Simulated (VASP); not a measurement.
OSZICAR of a VASP run on HfS2 (1T layered):

OSZICAR:
```
       N       E                     dE             d eps       ncg     rms          rms(c)
DAV:   1     0.101961876709E+03    0.10196E+03   -0.11053E+04  1050   0.129E+03
DAV:   2    -0.180973208359E+02   -0.12006E+03   -0.11770E+03  1344   0.261E+02
DAV:   3    -0.247130096591E+02   -0.66157E+01   -0.66049E+01  1449   0.554E+01
DAV:   4    -0.248034253503E+02   -0.90416E-01   -0.90390E-01  1482   0.743E+00
DAV:   5    -0.248054275917E+02   -0.20022E-02   -0.20020E-02  1484   0.102E+00    0.484E+01
DAV:   6    -0.230326361763E+02    0.17728E+01   -0.59185E+00  1267   0.121E+01    0.366E+01
DAV:   7    -0.229907212194E+02    0.41915E-01   -0.18062E+00  1358   0.840E+00    0.352E+00
DAV:   8    -0.229312792090E+02    0.59442E-01   -0.30275E-01  1246   0.342E+00    0.181E+00
DAV:   9    -0.229288782189E+02    0.24010E-02   -0.28967E-02  1561   0.112E+00    0.889E-01
DAV:  10    -0.229289047588E+02   -0.26540E-04   -0.31491E-03  1379   0.319E-01    0.330E-01
DAV:  11    -0.229290146773E+02   -0.10992E-03   -0.63129E-04  1466   0.152E-01    0.341E-01
DAV:  12    -0.229289873391E+02    0.27338E-04   -0.12022E-04  1436   0.604E-02    0.859E-02
DAV:  13    -0.229289906070E+02   -0.32679E-05   -0.10425E-05  1379   0.233E-02    0.201E-02
DAV:  14    -0.229289914910E+02   -0.88408E-06   -0.17507E-06  1499   0.957E-03    0.528E-03
DAV:  15    -0.229289915302E+02   -0.39132E-07   -0.11518E-07  1109   0.265E-03
   1 F= -.22928992E+02 E0= -.22928992E+02  d E =0.000000E+00
```

Problem. Which electronic solver shows in the log?

Solution. It is blocked Davidson (ALGO = Normal, or the opening steps of other solvers). The INCAR had ALGO = Normal.

Problem. Can the final energy be trusted as converged?

Solution. Self-consistency was reached. It stopped with EDIFF = 1E-7, NELM = 100 (PBE GGA, plane waves, VASP's PBE PAW potentials (set 64)). Without a dispersion term in the relaxation, distances and binding between the weakly bound layers, chains or molecules are unreliable, and so is what depends on them.

The compound is HfS2 in the 1T layered structure. It was relaxed first, which changed the volume by +12 %.
